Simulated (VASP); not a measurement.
These are PBE GGA, VASP's PBE PAW potentials (set 64) (plane waves; VASP) values and carry that method's errors.

Input for VASP

KPOINTS:
```
Automatic
0
Gamma
5 5 7
0 0 0
```

### INCAR
```
ALGO=Normal   # blocked Davidson
LCHARG=F
ENCUT=520   # plane-wave cut-off (eV)
GGA=PE   # PBE
LREAL=F
NELM=100   # most electronic steps
LASPH=T   # aspherical one-centre terms
NSW=30
EDIFF=1E-7   # SCF stop (eV)
IBRION=2
ISIF=4
SIGMA=0.05
PREC=Accurate
ISMEAR=0
LMAXMIX=4   # l cut-off of mixed one-centre charges
EDIFFG=-0.01   # ionic stop
SYSTEM=ZnF2
LWAVE=F
```

POSCAR:
```
ZnF2
1
    4.8012804496     0.0000000000     0.0000000000
    0.0000000000     4.8012804496     0.0000000000
    0.0000000000     0.0000000000     3.1872340784
Zn F
2 4
Direct
  0.0000000000   0.0000000000   0.0000000000
  0.5000000000   0.5000000000   0.5000000000
  0.3041650265   0.3041650265   0.0000000000
  0.8041650265   0.1958349735   0.5000000000
  0.1958349735   0.8041650265   0.5000000000
  0.6958349735   0.6958349735   0.0000000000
```

POTCAR, in this order: Zn F (PBE.64 set). Program: vasp_std.

Output of the run:

**OSZICAR**
```
       N       E                     dE             d eps       ncg     rms          rms(c)
DAV:   1     0.605835462528E+03    0.60584E+03   -0.27474E+04  1496   0.226E+03
DAV:   2     0.433289469439E+02   -0.56251E+03   -0.53878E+03  1674   0.536E+02
DAV:   3    -0.245954330712E+02   -0.67924E+02   -0.67175E+02  1691   0.195E+02
DAV:   4    -0.261150650000E+02   -0.15196E+01   -0.15181E+01  1719   0.324E+01
DAV:   5    -0.261291240288E+02   -0.14059E-01   -0.14058E-01  1670   0.300E+00    0.137E+01
DAV:   6    -0.231603745226E+02    0.29687E+01   -0.90605E+00  2384   0.491E+01    0.812E+00
DAV:   7    -0.232864639496E+02   -0.12609E+00   -0.23778E+00  1523   0.109E+01    0.517E+00
DAV:   8    -0.233171073970E+02   -0.30643E-01   -0.80754E-01  2338   0.188E+01    0.205E+00
DAV:   9    -0.232413754413E+02    0.75732E-01   -0.29838E-01  2641   0.168E+01    0.192E-01
DAV:  10    -0.232473725746E+02   -0.59971E-02   -0.59785E-02  1724   0.228E+00    0.263E-01
DAV:  11    -0.232466047506E+02    0.76782E-03   -0.43346E-03  2280   0.148E+00    0.884E-02
DAV:  12    -0.232467369179E+02   -0.13217E-03   -0.15918E-03  1600   0.289E-01    0.321E-02
DAV:  13    -0.232467174934E+02    0.19425E-04   -0.64232E-05  2116   0.135E-01    0.781E-03
DAV:  14    -0.232467177015E+02   -0.20815E-06   -0.10578E-05  1797   0.123E-01    0.686E-03
DAV:  15    -0.232467171874E+02    0.51412E-06   -0.82965E-06  2291   0.525E-02    0.125E-03
DAV:  16    -0.232467172094E+02   -0.22057E-07   -0.45157E-07  1648   0.972E-03
   1 F= -.23246717E+02 E0= -.23246717E+02  d E =-.232467E+02
```

**OUTCAR**
```
------------------------ aborting loop because EDIFF is reached ----------------------------------------
  FORCE on cell =-STRESS in cart. coord.  units (eV):
  Direction    XX          YY          ZZ          XY          YZ          ZX
  --------------------------------------------------------------------------------------
  Total        0.0033376      0.0033376     -0.0424703      0.0000000      0.0000000      0.0000000
  in kB        0.0727812      0.0727812     -0.9261204      0.0000000      0.0000000      0.0000000
  external PRESSURE =      -0.2601860 kB  Pullay stress =       0.0000000 kB
  volume of cell :       73.47
      direct lattice vectors                 reciprocal lattice vectors
     4.801280450  0.000000000  0.000000000     0.208277773  0.000000000  0.000000000
     0.000000000  4.801280450  0.000000000     0.000000000  0.208277773  0.000000000
     0.000000000  0.000000000  3.187234078     0.000000000  0.000000000  0.313751665
 POSITION                                       TOTAL-FORCE (eV/Angst)
 -----------------------------------------------------------------------------------
      0.00000      0.00000      0.00000         0.000000     -0.000000     -0.000000
      2.40064      2.40064      1.59362         0.000000     -0.000000     -0.000000
      1.46038      1.46038      0.00000         0.003186      0.003186      0.000000
      3.86102      0.94026      1.59362         0.003186     -0.003186     -0.000000
      0.94026      3.86102      1.59362        -0.003186      0.003186     -0.000000
      3.34090      3.34090      0.00000        -0.003186     -0.003186     -0.000000
 -----------------------------------------------------------------------------------
    total drift:                                0.000000      0.000000      0.000000
  FREE ENERGIE OF THE ION-ELECTRON SYSTEM (eV)
  ---------------------------------------------------
  free  energy   TOTEN  =       -23.2467172094 eV

  energy  without entropy=      -23.2467172094  energy(sigma->0) =      -23.24671721

 reached required accuracy - stopping structural energy minimisation
```
(Selected blocks of OUTCAR.)

The compound is ZnF2 in the rutile structure. It was relaxed first, which changed the volume by +6 %.
